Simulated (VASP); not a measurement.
Consider the following.

```
GdS
1.0
    0.00000     2.75449     2.75449
    2.75449     0.00000     2.75449
    2.75449     2.75449     0.00000
Gd S
1 1
Cartesian
  0.00000   0.00000   0.00000
  2.75449   2.75449   2.75449
```

Method: PBEsol GGA, VASP's PBE PAW potentials (set 64) (plane waves; VASP 6.6.1). Settings: 480 eV cut-off, 10×10×10 Γ-centred mesh, first-order Methfessel-Paxton smearing of 0.10 eV, potentials Gd_3 S.

The 4f electrons are frozen in the core of the lanthanide potential, so the 4f levels and their magnetism are missing.

Stress in GPa, positive for a compressed cell; the cube axes lie along x, y and z, and the ions stay on their sites.

```tsv
strain	σxx	σyy	σzz
none	-0.03	-0.03	-0.03
εxx = -1.5 %, εyy = -1.5 %	4.65	4.65	1.00
εxx = +0.5 %, εyy = +0.5 %, εzz = +0.5 %	-1.56	-1.56	-1.56
```

Question: Fit C11 and C12 to these rows, and predict the stress for εxx = -4.0 %, εzz = -4.0 %.

Answer: Least squares on Δσ_i = −C11 ε_i − C12 (ε_j + ε_k) over all components shown gives C11 = 275 GPa and C12 = 32 GPa, and so σxx, σyy, σzz = 12.23, 2.50, 12.23 GPa. The run gave 15.22, 2.04, 15.22 GPa; the difference holds the non-linear terms and numerical noise.

Left out are shears, moved atoms, failed runs and, from the fit, strains over 2.5 %.

The structure comes from a computed database's GdS entry (Fm-3m); how it stands against other phases isn't given here. The run is not spin-polarised. It gives a metal, as GdS really is: trivalent Gd leaves one electron per formula unit in the conduction band.
